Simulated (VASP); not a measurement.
Output of a VASP run:

File OUTCAR:
```
 ion  position               nearest neighbor table
   1  0.000  0.000  0.000-   3 2.81   4 2.81   5 2.81   3 2.81   4 2.81   4 2.81   5 2.81   4 2.81
                             3 2.81   5 2.81   3 2.81   5 2.81   2 3.44   2 3.44   2 3.44   2 3.44
   2  0.500  0.500  0.500-   3 1.98   4 1.98   5 1.98   5 1.98   3 1.98   4 1.98   1 3.44   1 3.44
                             1 3.44   1 3.44   1 3.44   1 3.44   1 3.44   1 3.44
   3  0.500  0.000  0.500-   2 1.98   2 1.98   1 2.81   1 2.81   1 2.81   1 2.81
   4  0.000  0.500  0.500-   2 1.98   2 1.98   1 2.81   1 2.81   1 2.81   1 2.81
   5  0.500  0.500  0.000-   2 1.98   2 1.98   1 2.81   1 2.81   1 2.81   1 2.81
  LATTYP: Found a simple cubic cell.
 ALAT       =     3.9691560000
 Subroutine PRICEL returns:
 Original cell was already a primitive cell.
 Subroutine GETGRP returns: Found 48 space group operations
The static configuration has the point symmetry O_h .
The dynamic configuration has the point symmetry O_h .
The overall configuration has the point symmetry O_h .
 Subroutine INISYM returns: Found 48 space group operations
 Subroutine IBZKPT returns following result:
 Found     10 irreducible k-points:

 Following reciprocal coordinates:
            Coordinates               Weight
  0.000000  0.000000  0.000000      1.000000
  0.250000  0.000000  0.000000      6.000000
  0.500000  0.000000  0.000000      3.000000
  0.250000  0.250000  0.000000     12.000000
  0.500000  0.250000  0.000000     12.000000
  0.500000  0.500000  0.000000      3.000000
  0.250000  0.250000  0.250000      8.000000
  0.500000  0.250000  0.250000     12.000000
  0.500000  0.500000  0.250000      6.000000
  0.500000  0.500000  0.500000      1.000000
   k-points           NKPTS =     10   k-points in BZ     NKDIM =     10   number of bands    NBANDS=     25
   number of dos      NEDOS =    301   number of ions     NIONS =      5
   total plane-waves  NPLWV =  21952
   dimension x,y,z NGX =    28 NGY =   28 NGZ =   28
   dimension x,y,z NGXF=    56 NGYF=   56 NGZF=   56
   ions per type =               1   1   3
   PREC   = accura    normal or accurate (medium, high low for compatibility)
   ISTART =      0    job   : 0-new  1-cont  2-samecut
   ICHARG =      2    charge: 1-file 2-atom 10-const
   ISPIN  =      2    spin polarized calculation?
   LNONCOLLINEAR =      F non collinear calculations
   LSORBIT =      F    spin-orbit coupling
   INIWAV =      1    electr: 0-lowe 1-rand  2-diag
   ENCUT  =  400.0 eV  29.40 Ry    5.42 a.u.   6.47  6.47  6.47*2*pi/ulx,y,z
   NELM   =    100;   NELMIN=  2; NELMDL= -5     # of ELM steps
   EDIFF  = 0.1E-05   stopping-criterion for ELM
   LREAL  =      F    real-space projection
   NLSPLINE    = F    spline interpolate recip. space projectors
   LMAXMIX     =    4 max onsite mixed and CHGCAR
   VOSKOWN=      0    Vosko Wilk Nusair interpolation
   EDIFFG = 0.1E-04   stopping-criterion for IOM
   NSW    =      0    number of steps for IOM
   NBLOCK =      1;   KBLOCK =      1    inner block; outer block
   IBRION =     -1    ionic relax: 0-MD 1-quasi-New 2-CG
   NFREE  =      0    steps in history (QN), initial steepest desc. (CG)
   ISIF   =      2    stress and relaxation
   ISYM   =      2    0-nonsym 1-usesym 2-fastsym
   TEIN   =    0.0    initial temperature
   TEBEG  =    0.0;   TEEND  =   0.0 temperature during run
   SMASS  =  -3.00    Nose mass-parameter (am)
   PSTRESS=    0.0 pullay stress
   NELECT =      41.0000    total number of electrons
   EFERMI =   0.00;   METHOD = LEGACY
   ISMEAR =     0;   SIGMA  =   0.10  broadening in eV -4-tet -1-fermi 0-gaus
   IALGO  =     38    algorithm
   LDIAG  =      T    sub-space diagonalisation (order eigenvalues)
   IMIX   =      4    mixing-type and parameters
     AMIX     =   0.40;   BMIX     =  1.00
     AMIX_MAG =   1.60;   BMIX_MAG =  1.00
     AMIN     =   0.10
   GGA     = PE    functional components
   VOSKOWN =     0    Vosko Wilk Nusair interpolation
   LHFCALC =     F    Hartree Fock is set to
   LHFONE  =     F    Hartree Fock one center treatment
   AEXX    =    0.0000 exact exchange contribution
   IVDW    =     0    specifies the selected vdW correction
   LEPSILON=     F    determine dielectric tensor
   LRPA    =     F    only Hartree local field effects (RPA)
...
```

OSZICAR:
```
       N       E                     dE             d eps       ncg     rms          rms(c)
DAV:   1     0.381827841474E+03    0.38183E+03   -0.20837E+04  1000   0.140E+03
DAV:   2    -0.279241678198E+02   -0.40975E+03   -0.40475E+03  1278   0.418E+02
DAV:   3    -0.488881644386E+02   -0.20964E+02   -0.20883E+02  1040   0.108E+02
DAV:   4    -0.495746679119E+02   -0.68650E+00   -0.68603E+00  1783   0.164E+01
DAV:   5    -0.495782068521E+02   -0.35389E-02   -0.35180E-02  1203   0.114E+00    0.330E+01
DAV:   6    -0.408256331425E+02    0.87526E+01   -0.95840E+01  1275   0.673E+01    0.197E+01
DAV:   7    -0.401817119680E+02    0.64392E+00   -0.35636E+01  1233   0.518E+01    0.154E+01
DAV:   8    -0.392387548667E+02    0.94296E+00   -0.25317E+00  1151   0.138E+01    0.663E+00
DAV:   9    -0.391525138931E+02    0.86241E-01   -0.11833E+00  1231   0.926E+00    0.278E+00
DAV:  10    -0.390992750927E+02    0.53239E-01   -0.24310E-01  1139   0.475E+00    0.921E-01
DAV:  11    -0.391013341137E+02   -0.20590E-02   -0.15504E-02  1170   0.786E-01    0.280E-01
DAV:  12    -0.391032264043E+02   -0.18923E-02   -0.15619E-02  1204   0.831E-01    0.491E-01
DAV:  13    -0.391012548139E+02    0.19716E-02   -0.70488E-03  1256   0.746E-01    0.462E-02
DAV:  14    -0.391012688039E+02   -0.13990E-04   -0.30491E-04  1056   0.118E-01    0.253E-02
DAV:  15    -0.391012710948E+02   -0.22909E-05   -0.16313E-05  1421   0.222E-02    0.131E-02
DAV:  16    -0.391012699297E+02    0.11651E-05   -0.74412E-06   955   0.258E-02    0.890E-03
DAV:  17    -0.391012706157E+02   -0.68599E-06   -0.13481E-06   735   0.950E-03
   1 F= -.39101271E+02 E0= -.39095117E+02  d E =-.123074E-01  mag=     0.6249
```

OUTCAR:
```
------------------------ aborting loop because EDIFF is reached ----------------------------------------
  FORCE on cell =-STRESS in cart. coord.  units (eV):
  Direction    XX          YY          ZZ          XY          YZ          ZX
  --------------------------------------------------------------------------------------
  Total       -6.5029856     -6.5029856     -6.5029856     -0.0000000      0.0000000     -0.0000000
  in kB     -166.6206665   -166.6206665   -166.6206665     -0.0000000      0.0000000     -0.0000000
  external PRESSURE =    -166.6206665 kB  Pullay stress =       0.0000000 kB
  volume of cell :       62.53
      direct lattice vectors                 reciprocal lattice vectors
     3.969156000  0.000000000  0.000000000     0.251942730  0.000000000  0.000000000
     0.000000000  3.969156000  0.000000000     0.000000000  0.251942730  0.000000000
     0.000000000  0.000000000  3.969156000     0.000000000  0.000000000  0.251942730
 POSITION                                       TOTAL-FORCE (eV/Angst)
 -----------------------------------------------------------------------------------
      0.00000      0.00000      0.00000         0.000000      0.000000      0.000000
      1.98458      1.98458      1.98458         0.000000      0.000000      0.000000
      1.98458      0.00000      1.98458         0.000000      0.000000      0.000000
      0.00000      1.98458      1.98458         0.000000      0.000000      0.000000
      1.98458      1.98458      0.00000         0.000000      0.000000      0.000000
 -----------------------------------------------------------------------------------
    total drift:                                0.000000      0.000000      0.000000
  FREE ENERGIE OF THE ION-ELECTRON SYSTEM (eV)
  ---------------------------------------------------
  free  energy   TOTEN  =       -39.1012706157 eV

  energy  without entropy=      -39.0889632076  energy(sigma->0) =      -39.09511691

 total charge

# of ion       s       p       d       tot
------------------------------------------
    1        1.995   5.777   0.178   7.950
    2        2.251   6.283   2.824  11.358
    3        1.586   3.450   0.000   5.036
    4        1.586   3.450   0.000   5.036
    5        1.586   3.450   0.000   5.036
--------------------------------------------------
tot          9.002  22.412   3.002  34.416

 magnetization (x)

# of ion       s       p       d       tot
------------------------------------------
    1       -0.000  -0.001   0.000  -0.001
    2        0.004   0.004   0.579   0.587
    3       -0.001   0.002   0.000   0.001
    4       -0.001   0.002   0.000   0.001
    5       -0.001   0.002   0.000   0.001
--------------------------------------------------
tot          0.002   0.008   0.579   0.589
```
(Selected blocks of OUTCAR.)

POSCAR:
```
SrVO3
1
    3.9691560000     0.0000000000     0.0000000000
    0.0000000000     3.9691560000     0.0000000000
    0.0000000000     0.0000000000     3.9691560000
Sr V O
1 1 3
Direct
  0.0000000000   0.0000000000   0.0000000000
  0.5000000000   0.5000000000   0.5000000000
  0.5000000000   0.0000000000   0.5000000000
  0.0000000000   0.5000000000   0.5000000000
  0.5000000000   0.5000000000   0.0000000000
```

**Question.** Reconstruct the remaining input files.

**Answer.** Several could match; the one computed here: the input of the run itself, PBE GGA, plane waves, VASP's PBE PAW potentials (set 64).

### KPOINTS
```
Automatic mesh
0
gamma
  4 4 4
0 0 0
```

INCAR:
```
SYSTEM = SrVO3
PREC = Accurate
ENCUT = 400
EDIFF = 1E-6
NELM = 100
ALGO = Normal
LREAL = .FALSE.
LASPH = .TRUE.
ISMEAR = 0
SIGMA = 0.1
GGA = PE
LMAXMIX = 4
LWAVE = .FALSE.
LCHARG = .FALSE.
ISIF = 2
ISPIN = 2
LORBIT = 11
```

POTCAR, in this order: Sr_sv V_sv O (PBE.64 set). Program: vasp_std. The INCAR's line for the spin-polarised start is left out here.

At this cut-off the stress carries a Pulay error, which pulls relaxed volumes low.  The run has a spin-polarised start. Other spin orders were not tried in this run.

The structure is the cubic perovskite of a computed database's SrVO3 entry, with the cell stretched on purpose; how it stands against other phases isn't given here. The cell was not relaxed at this level, and the large negative pressure shows the stretch. The ferromagnetic moment belongs to this stretched cell and coarse k-mesh, and is no evidence of magnetism in real SrVO3, which is a paramagnetic metal. The k-mesh is coarse (spacing up to 0.40 per Å, 2π included), so the numbers may not be converged in it. The run is one of a series of settings (KPOINTS 4×4×4 Γ-centred mesh against the base run), some of them coarse on purpose.
